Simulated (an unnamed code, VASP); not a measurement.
# SiC in two plane-wave programs, part 2 of 2

Aim: how closely do two programs agree when they are given the same cell, functional and k mesh? The structure shown is the end of the unnamed-code relaxation below.

VASP 6.6.1 and the unnamed code.

So far. Step 3 (VASP: single point, PBEsol, pair 1): The run ends at a pressure of 0.23 GPa.

## (6) VASP: single point, PBEsol, pair 2

Level of this step: PBEsol; plane waves and PAW (Si, C) (VASP).

The same cell, functional, mesh and smearing now go to VASP, with its own data sets.

Contents of INCAR:

```
SYSTEM = SiC
PREC = Accurate
ENCUT = 600
EDIFF = 1E-06
NELM = 120
ISMEAR = -1
SIGMA = 0.02
LREAL = .FALSE.
ALGO = Normal
GGA = PS
NBANDS = 18
LORBIT = 11
LWAVE = .FALSE.
LCHARG = .FALSE.
ISIF = 2
LASPH = .TRUE.
GGA_COMPAT = .FALSE.
EFERMI = MIDGAP
KPAR = 2
```

Contents of POSCAR:

```
SiC
1.0
    3.0498910200      0.0000000000      0.0000000000
   -1.5249455100      2.6412831021      0.0000000000
    0.0000000000      0.0000000000      7.5630171752
Si C
3 3
Direct
    0.0000000000      0.0000000000      0.9995651755
    0.3333333333      0.6666666667      0.3328985088
    0.6666666667      0.3333333333      0.6662318422
    0.0000000000      0.0000000000      0.7504348245
    0.3333333333      0.6666666667      0.0837681578
    0.6666666667      0.3333333333      0.4171014912
```

Contents of KPOINTS:

```
Automatic mesh
0
Gamma
10 10 4
0 0 0
```

PAW data sets: Si and C (PBE family, release 64).

On the command line:

```
$ mpirun -np 2 vasp_std
```

Numbers of over 12 decimals in the logs are rounded to 6 here.

The log of the run:

```text
[banner, memory and clock lines left out]
running    2 mpi-ranks, on    1 nodes
[...]
[... a notice as in an earlier step ...]

 LDA part: xc-table for (Slater+PW92), standard interpolation
 POSCAR, INCAR and KPOINTS ok, starting setup
[...]
entering main loop
       N       E                     dE             d eps       ncg     rms          rms(c)
DAV:   1     0.615108197052E+02    0.61511E+02   -0.12353E+04  1800   0.133E+03
DAV:   2    -0.483995392465E+02   -0.10991E+03   -0.10579E+03  2320   0.211E+02
DAV:   3    -0.532325658278E+02   -0.48330E+01   -0.48209E+01  2370   0.448E+01
DAV:   4    -0.532734925338E+02   -0.40927E-01   -0.40895E-01  2558   0.459E+00
[...]
DAV:  10    -0.477223402504E+02   -0.14470E-03   -0.54672E-04  2254   0.149E-01    0.565E-02
DAV:  11    -0.477223456558E+02   -0.54053E-05   -0.40836E-05  2386   0.470E-02    0.104E-02
DAV:  12    -0.477223461041E+02   -0.44837E-06   -0.28310E-06  2154   0.101E-02
   1 F= -.47722346E+02 E0= -.47722346E+02  d E =-.324223E-14
```

OUTCAR, selected parts (step 6):

```text
  Total        2.4448325      2.4448325      0.0773467      0.0000000     -0.0000000      0.0000000
  in kB       64.2932427     64.2932427      2.0340325      0.0000000     -0.0000000      0.0000000
  external PRESSURE =      43.5401726 kB  Pullay stress =       0.0000000 kB

 POSITION                                       TOTAL-FORCE (eV/Angst)
 -----------------------------------------------------------------------------------
      0.00000      0.00000      7.55973         0.000000     -0.000000     -0.001287
     -0.00000      1.76086      2.51772         0.000000      0.000000     -0.001287
      1.52495      0.88043      5.03872         0.000000     -0.000000     -0.001287
      0.00000      0.00000      5.67555         0.000000     -0.000000      0.001287
     -0.00000      1.76086      0.63354        -0.000000     -0.000000      0.001287
      1.52495      0.88043      3.15455        -0.000000      0.000000      0.001287
 -----------------------------------------------------------------------------------
    total drift:                                0.000000     -0.000000      0.000232

  FREE ENERGIE OF THE ION-ELECTRON SYSTEM (eV)
  ---------------------------------------------------
  free  energy   TOTEN  =       -47.7223461041 eV

  energy  without entropy=      -47.7223461041  energy(sigma->0) =      -47.72234610

[... 1 part as in an earlier step ...]

[... 2 further parts left out ...]
[key lines of the parts left out:]
E-fermi :   8.8963
```

The run ends at a pressure of 4.35 GPa, with forces up to 0.0013 eV/Å.

## (7) Comparison

The two programs side by side:

```csv
quantity,unnamed code,VASP,difference
pressure (GPa),4.12,4.35,-0.23
gap on the k mesh (eV),1.180,1.169,+0.011
```

A gap on the mesh is an upper bound, since the band edges may lie between its points.

## (8) the unnamed code: relaxation, PBEsol

This run makes the geometry at which the two programs are then compared. The cell compared in this pair holds 63.13 Å³, against 60.92 Å³ for the pair before.

The structure compared here is the end of the unnamed-code relaxation.

Contents of input.yaml:

```yaml
crystal:
  lattice:
    - [3.11150498, 0.0, 0.0]
    - [-1.55575249, 2.6946423567, 0.0]
    - [0.0, 0.0, 7.500862166]
  atoms:
    - { symbol: Si, position: [0.0, 0.0, 0.0] }
    - { symbol: Si, position: [0.3333333, 0.6666667, 0.3333333] }
    - { symbol: Si, position: [0.6666667, 0.3333333, 0.6666667] }
    - { symbol: C, position: [0.0, 0.0, 0.75] }
    - { symbol: C, position: [0.3333333, 0.6666667, 0.0833333] }
    - { symbol: C, position: [0.6666667, 0.3333333, 0.4166667] }
kpoints:
  mp_grid: { grid: [10, 10, 4] }
scf:
  occupations: { method: fermi_dirac, width: 0.02 }
hamiltonian:
  xc: pbesol
  pseudopotentials: { kind: paw, paw: { folder: soft_1 }, xc_functional: pbe }
basis:
  ecutwfc: 600
output:
  forces: true
  stress: true
relax:
  f_tol: 0.005
  max_steps: 70
  cell: { stress_tol: 0.02, p_target: 0, fix: [a, b, alpha, beta, gamma] }
```

On the command line:

```
$ dft run input.yaml --threads 8 --pin off --max-ram 18432MiB --backend cpu --events-out ev --progress --plain --runs-dir out
```

The log of the run:

```text
[...]
Crystal: 6 atoms, lattice volume = 62.890 Å³
Basis set: ecut = 600 eV, 2105 PW (Γ), exchange–correlation on 50×50×120 points (8 copies of the dense FFT grid, shifted against one another)
Bands: 18, of which v1, the nominal top of the filled ones, is band 12 counted from 1 (11 counted from 0)
Symmetry: 18 space group operations
[...]
k-points: 50 of 400 (time reversal used)
[...]
cell:  # Å, volume = 63.1338 Å³
    - [3.111505, 0, 0]
    - [-1.555752, 2.694642, 0]
    - [0, 0, 7.529923]
  atoms:
    - { symbol: Si, position: [0, 0, 0.00039278] }
    - { symbol: Si, position: [0.333333, 0.666667, 0.333726] }
    - { symbol: Si, position: [0.666667, 0.333333, 0.667059] }
    - { symbol: C, position: [0, 0, 0.749607] }
    - { symbol: C, position: [0.333333, 0.666667, 0.082941] }
    - { symbol: C, position: [0.666667, 0.333333, 0.416274] }
[key lines of the parts left out:]
SCF converged after 8 iterations
Free energy (F): -2606.112673 eV
Fermi energy:    9.863512 eV
P = ⅓ Tr σ = -3.7871 GPa (-37.871 kbar)
```

Together with a second run for the bands (not shown), it took 7.2 s on 8 threads of Arm Neoverse V2, shared host.

## (9) VASP: single point, PBEsol, pair 3

The same cell, functional, mesh and smearing now go to VASP, with its own data sets.

INCAR is that of step 6.

Contents of POSCAR:

```
SiC
1.0
    3.1115049800      0.0000000000      0.0000000000
   -1.5557524900      2.6946423567      0.0000000000
    0.0000000000      0.0000000000      7.5299227210
Si C
3 3
Direct
    0.0000000000      0.0000000000      0.0003927798
    0.3333333333      0.6666666667      0.3337261131
    0.6666666667      0.3333333333      0.6670594464
    0.0000000000      0.0000000000      0.7496072202
    0.3333333333      0.6666666667      0.0829405536
    0.6666666667      0.3333333333      0.4162738869
```

KPOINTS is that of step 6.

On the command line:

```
$ mpirun -np 2 vasp_std
```

The log of the run:

```text
[... set-up lines as in an earlier step ...]
 entering main loop
       N       E                     dE             d eps       ncg     rms          rms(c)
DAV:   1     0.604538113320E+02    0.60454E+02   -0.12274E+04  1800   0.132E+03
DAV:   2    -0.481166705089E+02   -0.10857E+03   -0.10544E+03  2336   0.208E+02
DAV:   3    -0.529400747675E+02   -0.48234E+01   -0.48118E+01  2386   0.446E+01
DAV:   4    -0.529794310955E+02   -0.39356E-01   -0.39324E-01  2534   0.457E+00
[...]
DAV:  10    -0.477286003960E+02   -0.15647E-03   -0.55825E-04  2200   0.148E-01    0.564E-02
DAV:  11    -0.477286058329E+02   -0.54368E-05   -0.47975E-05  2472   0.487E-02    0.105E-02
DAV:  12    -0.477286064201E+02   -0.58722E-06   -0.29056E-06  2208   0.105E-02
   1 F= -.47728606E+02 E0= -.47728606E+02  d E =-.245602E-14
```

OUTCAR, selected parts (step 9):

```text
  Total       -2.1563695     -2.1563695      0.0977734     -0.0000000      0.0000000      0.0000000
  in kB      -54.7232157    -54.7232157      2.4812420     -0.0000000      0.0000000      0.0000000
  external PRESSURE =     -35.6550631 kB  Pullay stress =       0.0000000 kB

 POSITION                                       TOTAL-FORCE (eV/Angst)
 -----------------------------------------------------------------------------------
      0.00000      0.00000      0.00296         0.000000     -0.000000      0.001353
     -0.00000      1.79643      2.51293        -0.000000     -0.000000      0.001353
      1.55575      0.89821      5.02291         0.000000     -0.000000      0.001353
      0.00000      0.00000      5.64448        -0.000000      0.000000     -0.001353
     -0.00000      1.79643      0.62454         0.000000     -0.000000     -0.001353
      1.55575      0.89821      3.13451         0.000000      0.000000     -0.001353
 -----------------------------------------------------------------------------------
    total drift:                               -0.000000      0.000000     -0.000198

  FREE ENERGIE OF THE ION-ELECTRON SYSTEM (eV)
  ---------------------------------------------------
  free  energy   TOTEN  =       -47.7286064201 eV

  energy  without entropy=      -47.7286064201  energy(sigma->0) =      -47.72860642

[... 1 part as in an earlier step ...]

[... 2 further parts left out ...]
[key lines of the parts left out:]
E-fermi :   8.5284
```

The run ends at a pressure of -3.57 GPa, with forces up to 0.0014 eV/Å.

## (10) Comparison

Both answers:

```
              quantity  unnamed  VASP  difference
        pressure (GPa)   -3.79  -3.57       -0.22
gap on the k mesh (eV)   1.180  1.169      +0.010
```

A gap on the mesh is an upper bound, since the band edges may lie between its points.

## (11) What came out

```json
{
 "difference in gap on the k mesh (single point, PBEsol, pair 1)": "0.010 eV",
 "difference in gap on the k mesh (single point, PBEsol, pair 2)": "0.011 eV",
 "difference in gap on the k mesh (single point, PBEsol, pair 3)": "0.010 eV"
}
```

What this shows: The difference in gap on the k mesh is 0.011 eV (single point, PBEsol, pair 2), within the 0.08 eV picked in this series as the mark of a large difference. How closely two codes agree says nothing of how well the functional describes the real material.

[Lines on the potential files, build, host, timing and source positions are cut from VASP's logs without a mark.]

[Logs are printed without paths, hosts, clocks, repeated set-up lines and the standing remarks that a program may print on its own settings, such as how far it seeks lower states.]

[Hosts, paths, dates, database ids (printed as entryN), source tags and the programs' standing remarks are cut or masked in the printed files.]

[VASP runs that did not converge can be left out without a line of their own.]
